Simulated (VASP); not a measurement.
The system is MgCl2, a slab with vacuum.

```
Mg Cl
1.0
     3.14141    0.00000    0.00000
    -1.57071    2.72054    0.00000
     0.00000    0.00000   32.00000
Mg Cl
1 2
Direct
  0.00000 0.00000 0.50000
  0.33333 0.66667 0.54608
  0.33333 0.66667 0.45392
```

The cell was built by a generator and needn't be a form met in nature.

Base run:

- Program: VASP 6.6.1
- Functional: PBE
- Dispersion: D3(BJ)
- Potentials or basis: VASP PAW PBE potentials, release 64 (Mg, Cl)
- Cutoff: 520 eV
- k mesh: 9 × 9 × 1
- Occupations: gaussian, width 0.1 eV
- Spin: no spin polarisation

Its results: band gap on the k mesh 4.99 eV, indirect (least direct gap 5.74 eV); largest force 1.709 eV/Å.

Q: The run is repeated on the same cell with these changes: k mesh from 9 × 9 × 1 to 6 × 6 × 1; further incar settings from ALGO = Normal; EDIFF = 1e-06; NBANDS = 15 to ALGO = Fast; EDIFF = 1e-06; NBANDS = 15. What comes out?

A: Band gap on the k mesh 4.88 eV, indirect (least direct gap 5.74 eV); largest force 1.709 eV/Å.

A k mesh can miss the band edges.

Time and hardware: of two timed runs behind this (PBE+D3(BJ) single point; inputs of 3 atoms), the shorter took 26 s of wall time and the longer 70 s, on one MPI rank of Intel Xeon 6975P-C (Granite Rapids) or Intel Xeon Platinum 8488C (Sapphire Rapids). Launch command: `mpirun -np 1 vasp_std > vasp.out`. The hosts were shared with other jobs.
